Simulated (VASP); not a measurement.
# GeBr4 (I-43m) in VASP: single point with PBE

Aim: the single point of GeBr4 with PBE.

All numbers are computed with VASP 6.6.1; they aren't measurements. Logs are shortened: lines on timing, memory, paths and dates and some standing lists are left out, and cuts for length are marked.

### 1 The cell of the first run

The structure is cubic, space group I-43m (No. 217). The conventional cell has a = 7.501 Å, b = 7.501 Å, c = 7.501 Å, α = 90.00°, β = 90.00°, γ = 90.00°. Within 3.0 Å of Ge (site symmetry -43m) lie 4 Br at 2.30 Å. Br (site symmetry 3m) has 1 Ge at 2.30 Å within 3.0 Å.

### 2 Single point, PBE

INCAR reads:

```
SYSTEM = GeBr4
  PREC = Accurate
  ENCUT = 500
  EDIFF = 1E-6
  ISMEAR = 0
  SIGMA = 0.15
  LREAL = .False.
  LASPH = .True.
  NELM = 120
  ALGO = Normal
  ISIF = 2
  LWAVE = .False.
  LCHARG = .False.
  GGA = PE
  NBANDS = 29
  GGA_COMPAT = .False.
```

KPOINTS reads:

```
regular mesh
0
Gamma
  3 3 3
  0 0 0
```

POSCAR reads:

```
GeBr4
1.0
   -3.7507173080      3.7507173080      3.7507173080
    3.7507173080     -3.7507173080      3.7507173080
    3.7507173080      3.7507173080     -3.7507173080
Ge Br
1 4
Direct
    0.0000000000      0.0000000000      0.0000000000
    0.0000000000      0.6459280151      0.0000000000
    0.6459280151      0.0000000000      0.0000000000
    0.0000000000      0.0000000000      0.6459280151
    0.3540719849      0.3540719849      0.3540719849
```

Potentials or basis: VASP PAW PBE potentials, release 64 (Ge_d, Br).

Run with:

```console
> cat potpaw_PBE.64/Ge_d/POTCAR potpaw_PBE.64/Br/POTCAR > POTCAR
> mpirun -np 1 vasp_std > vasp.out
```

OUTCAR:

```text
SYSTEM = GeBr4
   PREC = Accurate
   ENCUT = 500
   EDIFF = 1E-6
   ISMEAR = 0
   LREAL = .False.
   LASPH = .True.
   NELM = 120
   ISIF = 2
   GGA = PE

 ion  position               nearest neighbor table
   1  0.000  0.000  0.000-   2 2.30   3 2.30   4 2.30   5 2.30
   2  0.000  0.646  0.000-   1 2.30
   3  0.646  0.000  0.000-   1 2.30
   4  0.000  0.000  0.646-   1 2.30
   5  0.354  0.354  0.354-   1 2.30

  LATTYP: Found a body centered cubic cell.
 ALAT       =     7.5014346160

  Lattice vectors:

 A1 = (  -3.7507173080,   3.7507173080,   3.7507173080)
 A2 = (   3.7507173080,  -3.7507173080,   3.7507173080)
 A3 = (   3.7507173080,   3.7507173080,  -3.7507173080)

Analysis of symmetry for initial positions (statically):
=====================================================================
 Subroutine PRICEL returns:
 Original cell was already a primitive cell.

 Routine SETGRP: Setting up the symmetry group for a
 body centered cubic supercell.

 Subroutine GETGRP returns: Found 24 space group operations
 (whereof 24 operations were pure point group operations)
 out of a pool of 48 trial point group operations.

The static configuration has the point symmetry T_d .

Analysis of symmetry for dynamics (positions and initial velocities):
=====================================================================
 Subroutine PRICEL returns:
 Original cell was already a primitive cell.

 Routine SETGRP: Setting up the symmetry group for a
 body centered cubic supercell.

 Subroutine GETGRP returns: Found 24 space group operations
 (whereof 24 operations were pure point group operations)
 out of a pool of 48 trial point group operations.

The dynamic configuration has the point symmetry T_d .

 Subroutine INISYM returns: Found 24 space group operations
 (whereof 24 operations are pure point group operations),
 and found     1 'primitive' translations

----------------------------------------------------------------------------------------

                                     Primitive cell

  volume of cell :     211.0586

  direct lattice vectors                    reciprocal lattice vectors
    -3.750717308  3.750717308  3.750717308     0.000000000  0.133307834  0.133307834
     3.750717308 -3.750717308  3.750717308     0.133307834  0.000000000  0.133307834
     3.750717308  3.750717308 -3.750717308     0.133307834  0.133307834  0.000000000

  length of vectors
     6.496432942  6.496432942  6.496432942     0.188525747  0.188525747  0.188525747

  position of ions in fractional coordinates (direct lattice)
     0.000000000  0.000000000  0.000000000
     0.000000000  0.645928015  0.000000000
     0.645928015  0.000000000  0.000000000
     0.000000000  0.000000000  0.645928015
     0.354071985  0.354071985  0.354071985

  ion indices of the primitive-cell ions
   primitive index   ion index
                 1           1
                 2           2
                 3           3
                 4           4
                 5           5

----------------------------------------------------------------------------------------

 KPOINTS: regular mesh

Automatic generation of k-mesh.
 Grid dimensions read from file:
 generate k-points for:    3    3    3

 Generating k-lattice:

  Cartesian coordinates                     Fractional coordinates (reciprocal lattice)
     0.000000000  0.044435945  0.044435945     0.333333333  0.000000000  0.000000000
     0.044435945  0.000000000  0.044435945     0.000000000  0.333333333  0.000000000
     0.044435945  0.044435945  0.000000000     0.000000000  0.000000000  0.333333333

  Length of vectors
     0.062841916  0.062841916  0.062841916

  Shift w.r.t. Gamma in fractional coordinates (k-lattice)
     0.000000000  0.000000000  0.000000000

 Subroutine IBZKPT returns following result:
 ===========================================

 Found      4 irreducible k-points:

 Following reciprocal coordinates:
            Coordinates               Weight
  0.000000  0.000000  0.000000      1.000000
  0.333333  0.000000  0.000000     12.000000
  0.333333  0.333333  0.000000      8.000000
 -0.333333  0.333333  0.333333      6.000000
   k-points           NKPTS =      4   k-points in BZ     NKDIM =      4   number of bands    NBANDS=     29
   number of dos      NEDOS =    301   number of ions     NIONS =      5
   total plane-waves  NPLWV = 110592
   dimension x,y,z NGX =    48 NGY =   48 NGZ =   48
   dimension x,y,z NGXF=    96 NGYF=   96 NGZF=   96
   ions per type =               1   4
   NGX,Y,Z   is equivalent  to a cutoff of  12.28, 12.28, 12.28 a.u.
   NGXF,Y,Z  is equivalent  to a cutoff of  24.57, 24.57, 24.57 a.u.
 SYSTEM =  GeBr4
   PREC   = accura    normal or accurate (medium, high low for compatibility)
   ISTART =      0    job   : 0-new  1-cont  2-samecut
   ICHARG =      2    charge: 1-file 2-atom 10-const
   ISPIN  =      1    spin polarized calculation?
   LNONCOLLINEAR =      F non collinear calculations
   LSORBIT =      F    spin-orbit coupling
   LASPH  =      T    aspherical Exc in radial PAW
   ENCUT  =  500.0 eV  36.75 Ry    6.06 a.u.  11.84 11.84 11.84*2*pi/ulx,y,z
   NELM   =    120;   NELMIN=  2; NELMDL= -5     # of ELM steps
   EDIFF  = 0.1E-05   stopping-criterion for ELM
   LREAL  =      F    real-space projection
   EDIFFG = 0.1E-04   stopping-criterion for IOM
   NSW    =      0    number of steps for IOM
   IBRION =     -1    ionic relax: 0-MD 1-quasi-New 2-CG
   NFREE  =      0    steps in history (QN), initial steepest desc. (CG)
   ISIF   =      2    stress and relaxation
   ISYM   =      2    0-nonsym 1-usesym 2-fastsym
   POTIM  = 0.5000    time-step for ionic-motion
   TEBEG  =    0.0;   TEEND  =   0.0 temperature during run
   PSTRESS=    0.0 pullay stress
   NELECT =      42.0000    total number of electrons
   NUPDOWN=      -1.0000    fix difference up-down
   EMIN   =  10.00;   EMAX   =-10.00  energy-range for DOS
   EFERMI =   0.00;   METHOD = LEGACY
   ISMEAR =     0;   SIGMA  =   0.15  broadening in eV -4-tet -1-fermi 0-gaus
   EFERMI_NEDOS =   21; number of points for ismear=-14 and -15
   IALGO  =     38    algorithm
   IMIX   =      4    mixing-type and parameters
     AMIX     =   0.40;   BMIX     =  1.00
     AMIX_MAG =   1.60;   BMIX_MAG =  1.00
  volume/ion in A,a.u.               =      42.21       284.86
  Fermi-wavevector in a.u.,A,eV,Ry     =   0.955778  1.806158 12.429074  0.913511
  Thomas-Fermi vector in A             =   2.084646
   LORBIT       =      0    0 simple, 1 ext, 2 COOP (PROOUT), +10 PAW based schemes
   GGA     = PE    functional components
   LHFCALC =     F    Hartree Fock is set to
   AEXX    =    0.0000 exact exchange contribution
   IVDW    =     0    specifies the selected vdW correction
   LEPSILON=     F    determine dielectric tensor
   LRPA    =     F    only Hartree local field effects (RPA)
 non-spin polarized calculation
 Gauss-broadening in eV      SIGMA  =   0.15
  energy-cutoff  :      500.00
  volume of cell :      211.06
 maximum number of plane-waves:      5425
   NGX = 23   NGY = 23   NGZ = 23

 number of electron      41.9999989 magnetization

 Free energy of the ion-electron system (eV)
  ---------------------------------------------------
  ext. energy  EPLUGINS =         0.00000000
  ---------------------------------------------------
  free energy    TOTEN  =       -14.15439986 eV

  energy without entropy =      -14.15439986  energy(sigma->0) =      -14.15439986

 E-fermi :  -1.5004     XC(G=0):  -6.7397

 val. band max:       -2.2189534623   @ k =  -0.3333   0.3333   0.3333
 cond. band min:       0.7705042238   @ k =  -0.3333   0.3333   0.3333
 fundamental gap:      2.9894576861
 Fermi energy:        -1.5003647236

 k-point     1 :       0.0000    0.0000    0.0000
  band No.  band energies     occupation
      1     -26.4188      2.00000
      2     -26.4188      2.00000
      3     -26.4188      2.00000
      4     -26.3676      2.00000
      5     -26.3676      2.00000
      6     -16.4512      2.00000
      7     -15.3962      2.00000
      8     -15.3962      2.00000
      9     -15.3962      2.00000
     10      -9.1969      2.00000
     11      -5.5372      2.00000
     12      -5.5372      2.00000
     13      -5.5372      2.00000
     14      -2.9474      2.00000
     15      -2.9474      2.00000
     16      -2.9474      2.00000
     17      -2.7699      2.00000
     18      -2.7699      2.00000
     19      -2.5992      2.00000
     20      -2.5992      2.00000
     21      -2.5992      2.00000
     22       0.8083      0.00000
     23       4.2079      0.00000
     24       4.2698      0.00000
     25       4.2698      0.00000
     26       4.2698      0.00000
     27       6.1238      0.00000
     28       6.1238      0.00000
     29       7.2973      0.00000

 k-point     2 :       0.3333    0.0000    0.0000
  band No.  band energies     occupation
      1     -26.4188      2.00000
      2     -26.4188      2.00000
      3     -26.4187      2.00000
      4     -26.3676      2.00000
      5     -26.3676      2.00000
      6     -16.3781      2.00000
      7     -15.4671      2.00000
      8     -15.4304      2.00000
      9     -15.3974      2.00000
     10      -9.2359      2.00000
     11      -5.5556      2.00000
     12      -5.3247      2.00000
     13      -5.0655      2.00000
     14      -3.2901      2.00000
     15      -3.2086      2.00000
     16      -3.1269      2.00000
     17      -2.8480      2.00000
     18      -2.7839      2.00000
     19      -2.6956      2.00000
     20      -2.4874      2.00000
     21      -2.3875      2.00000
     22       0.9027      0.00000
     23       3.4477      0.00000
     24       3.6478      0.00000
     25       4.1862      0.00000
     26       5.0528      0.00000
     27       6.0539      0.00000
     28       6.3233      0.00000
     29       7.2550      0.00000

 k-point     3 :       0.3333    0.3333    0.0000
  band No.  band energies     occupation
      1     -26.4188      2.00000
      2     -26.4187      2.00000
      3     -26.4187      2.00000
      4     -26.3676      2.00000
      5     -26.3676      2.00000
      6     -16.3372      2.00000
      7     -15.4699      2.00000
      8     -15.4699      2.00000
      9     -15.4131      2.00000
     10      -9.2492      2.00000
     11      -5.4409      2.00000
     12      -5.1045      2.00000
     13      -5.1045      2.00000
     14      -3.3689      2.00000
     15      -3.3689      2.00000
     16      -3.0555      2.00000
     17      -3.0555      2.00000
     18      -2.8348      2.00000
     19      -2.5222      2.00000
     20      -2.5222      2.00000
     21      -2.3270      2.00000
     22       0.7990      0.00000
     23       3.4080      0.00000
     24       3.4080      0.00000
     25       3.7853      0.00000
     26       5.9850      0.00000
     27       5.9850      0.00000
     28       6.3222      0.00000
     29       6.9313      0.00000

 k-point     4 :      -0.3333    0.3333    0.3333
  band No.  band energies     occupation
      1     -26.4187      2.00000
      2     -26.4187      2.00000
      3     -26.4187      2.00000
      4     -26.3676      2.00000
      5     -26.3676      2.00000
      6     -16.3053      2.00000
      7     -15.4672      2.00000
      8     -15.4672      2.00000
      9     -15.4624      2.00000
     10      -9.2741      2.00000
     11      -5.1020      2.00000
     12      -5.1020      2.00000
     13      -5.0555      2.00000
     14      -3.6195      2.00000
     15      -3.5860      2.00000
     16      -3.1104      2.00000
     17      -3.1104      2.00000
     18      -3.0919      2.00000
     19      -2.3135      2.00000
     20      -2.3135      2.00000
     21      -2.2190      2.00000
     22       0.7705      0.00000
     23       3.4039      0.00000
     24       3.4363      0.00000
     25       3.4363      0.00000
     26       5.6622      0.00000
     27       6.3183      0.00000
     28       6.8948      0.00000
     29       7.3255      0.00000

------------------------ aborting loop because EDIFF is reached ----------------------------------------

  FORCE on cell =-STRESS in cart. coord.  units (eV):
  Direction    XX          YY          ZZ          XY          YZ          ZX
  --------------------------------------------------------------------------------------
  -------------------------------------------------------------------------------------
  Total        0.7961668      0.7961668      0.7961668      0.0000000     -0.0000000      0.0000000
  in kB        6.0438216      6.0438216      6.0438216      0.0000000     -0.0000000      0.0000000
  external PRESSURE =       6.0438216 kB  Pullay stress =       0.0000000 kB

 VOLUME and BASIS-vectors are now :
 -----------------------------------------------------------------------------
  energy-cutoff  :      500.00
  volume of cell :      211.06
      direct lattice vectors                 reciprocal lattice vectors
    -3.750717308  3.750717308  3.750717308     0.000000000  0.133307834  0.133307834
     3.750717308 -3.750717308  3.750717308     0.133307834  0.000000000  0.133307834
     3.750717308  3.750717308 -3.750717308     0.133307834  0.133307834  0.000000000

 POSITION                                       TOTAL-FORCE (eV/Angst)
 -----------------------------------------------------------------------------------
      0.00000      0.00000      0.00000         0.000000      0.000000      0.000000
      2.42269     -2.42269      2.42269        -0.015603      0.015603     -0.015603
     -2.42269      2.42269      2.42269         0.015603     -0.015603     -0.015603
      2.42269      2.42269     -2.42269        -0.015603     -0.015603      0.015603
      1.32802      1.32802      1.32802         0.015603      0.015603      0.015603
 -----------------------------------------------------------------------------------
    total drift:                               -0.000000     -0.000000     -0.000000

  FREE ENERGIE OF THE ION-ELECTRON SYSTEM (eV)
  ---------------------------------------------------
  free  energy   TOTEN  =       -14.1543998618 eV

  energy  without entropy=      -14.1543998618  energy(sigma->0) =      -14.15439986
```

It took 44 s on 1 thread of Intel Xeon 8259CL, shared host; peak memory 0.32 GiB.

What came out:

```yaml
Free_energy: -14.1544 eV
Pressure: 0.6 GPa
Largest_force: 0.027 eV/Å
Band_gap_on_the_k_mesh: 2.99 eV
```

Forces in eV/Å, atoms in the order of the input:
```
Ge   0.000  0.000  0.000
Br  -0.016  0.016 -0.016
Br   0.016 -0.016 -0.016
Br  -0.016 -0.016  0.016
Br   0.016  0.016  0.016
```

Levels at points of the mesh, in eV from the valence-band top:
| k point | band 17 | band 18 | band 19 | band 20 | band 21 | band 22 | band 23 | band 24 | band 25 | band 26 |
| --- | --- | --- | --- | --- | --- | --- | --- | --- | --- | --- |
| (0.00, 0.00, 0.00) | -0.55 | -0.55 | -0.38 | -0.38 | -0.38 | 3.03 | 6.43 | 6.49 | 6.49 | 6.49 |

Caveat: an odd mesh through Γ misses points on the zone boundary, where band edges can lie.
